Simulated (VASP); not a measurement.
Write the native input for VASP 6.6.1 that does the following.

* Task: single point
* Functional: LDA
* Potentials or basis: VASP PAW LDA potentials, release 64 (Bi_d, Cl)
* Cutoff: 520 eV
* k mesh: 6 × 6 × 6
* Occupations: gaussian, width 0.1 eV
* Spin: no spin polarisation
* Dipole correction: no
* Further INCAR settings: ALGO = Fast; EDIFF = 1e-06; NBANDS = 30

The structure of BiCl lies in POSCAR:

```
BiCl
1.0
    1.6602647979      0.9585543280      8.1192465753
   -1.6602647979      0.9585543280      8.1192465753
    0.0000000000     -1.9171086560      8.1192465753
Bi Cl
2 2
Direct
    0.2168300000      0.2168300000      0.2168300000
    0.7831700000      0.7831700000      0.7831700000
    0.3883000000      0.3883000000      0.3883000000
    0.6117000000      0.6117000000      0.6117000000
```

The cell comes from a database or a generator and needn't be the stable form of this composition.

These files were run (other wordings do the same):

INCAR

```
PREC = Accurate
ENCUT = 520
EDIFF = 1E-6
ISMEAR = 0
SIGMA = 0.1
LREAL = F
LASPH = T
NELM = 100
ALGO = Fast
ISIF = 2
LWAVE = F
LCHARG = T
GGA = CA
LELF = T
LVHAR = T
NBANDS = 30
```

KPOINTS

```
regular mesh
0
Gamma
  6 6 6
```

Potentials or basis: VASP PAW LDA potentials, release 64 (Bi_d, Cl).

Run with:

```console
$ cat potpaw_LDA.64/Bi_d/POTCAR potpaw_LDA.64/Cl/POTCAR > POTCAR
$ mpirun -np 1 vasp_std > vasp.out
```

Results of the run:

| Item | Value |
| --- | --- |
| Pressure | 50.9 GPa |
| Largest force | 7.939 eV/Å |
| Band gap on the k mesh | none (metal or under the smearing width) |

Caveat: the k mesh is coarse (spacing up to 0.37 Å⁻¹), so the values aren't converged; the pressure on the cell as given is tens of GPa; spin-orbit coupling is left out, which moves the levels of the heavy elements; forces of over 1 eV/Å show positions far from the minimum, so gaps and moduli don't describe the material at rest.

Wall time 5.9 min on 1 thread of Intel(R) Xeon(R) Platinum 8375C CPU @ 2.90GHz (Ice Lake), with other jobs on the host, peak memory 0.41 GiB.
